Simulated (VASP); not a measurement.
Method: PBE GGA, VASP's PBE PAW potentials (set 64) (plane waves; VASP).

Input for VASP

**KPOINTS**
```
Automatic mesh
0
Gamma
8 8 8
0 0 0
```

**INCAR**
```
SYSTEM=LiF
PREC=Accurate; ENCUT=520; LREAL=.False.
LASPH=.True.
EDIFF=1E-6; NELM=100; ALGO=Normal
ISMEAR=0; SIGMA=0.05
GGA=PE
LWAVE=.True.; LCHARG=.False.
```

File POSCAR:
```
LiF
2.0072590
  0.0000000000   1.0000002297   1.0000002297
  1.0000002297   0.0000000000   1.0000002297
  1.0000002297   1.0000002297   0.0000000000
Li F
1 1
Cartesian
  0.0000000000   0.0000000000   0.0000000000
  1.0000002297   1.0000002297   1.0000002297
```

POTCAR, in this order: Li_sv F (PBE.64 set). Program: vasp_std.

Task: What will the output report for the number of irreducible k-points (NKPTS), largest plane-wave count, number of space-group operations, FFT grid (NGX, NGY, NGZ)?

Result: 
```json
{
  "number of irreducible k-points (NKPTS)": "29",
  "largest_plane_wave_count": "445",
  "number_of_space_group_operations": "48",
  "FFT grid (NGX, NGY, NGZ)": "24 × 24 × 24"
}
```

The compound is LiF in the rock salt structure. The cell is not at PBE's own equilibrium volume: this run gives a pressure of 2.4 GPa.
